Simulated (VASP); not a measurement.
VASP runs on GaP (space group F-43m) share one base input (PBE GGA, plane waves, VASP's PBE PAW potentials (set 64)) and change the settings named in each case.

KPOINTS:
```
Automatic mesh
0
Gamma
5 5 5
0 0 0
```

### POSCAR
```
GaP
1
    0.0000000000     2.7797810000     2.7797810000
    2.7797810000     0.0000000000     2.7797810000
    2.7797810000     2.7797810000     0.0000000000
Ga P
1 1
Direct
  0.0000000000   0.0000000000   0.0000000000
  0.2500000000   0.2500000000   0.2500000000
```

INCAR:
```
SYSTEM = GaP
PREC = Accurate
ENCUT = 300
EDIFF = 1E-6
NELM = 100
ALGO = Normal
LREAL = .FALSE.
LASPH = .TRUE.
ISMEAR = 0
SIGMA = 0.01
GGA = PE
LMAXMIX = 4
LWAVE = .FALSE.
LCHARG = .FALSE.
ISIF = 2
```

POTCAR, in this order: Ga_d P (PBE.64 set). Program: vasp_std.

| change | E (eV/atom) | P (GPa) |
|---|---|---|
| base run | -4.5374 | -2.15 |
| GGA = PS | [?] | [?] |
| GGA_COMPAT = .FALSE., LNONCOLLINEAR = .TRUE., LSORBIT = .TRUE., MAGMOM = 0.0 0.0 0.0 0.0 0.0 0.0, program vasp_ncl | -4.5404 | -2.25 |
| KPOINTS 1×1×1 Γ-centred mesh | [?] | [?] |

Question: Some entries are withheld; supply them.

Answer: 
- GGA = PS, E (eV/atom): -4.9152
- GGA = PS, P (GPa): -4.96
- KPOINTS 1×1×1 Γ-centred mesh, E (eV/atom): 3.5933
- KPOINTS 1×1×1 Γ-centred mesh, P (GPa): 40.31

Energies of different potentials or functionals have different zeros.

The structure comes from a computed database's GaP entry; how it stands against other phases isn't given here. The cell was not relaxed at this level.
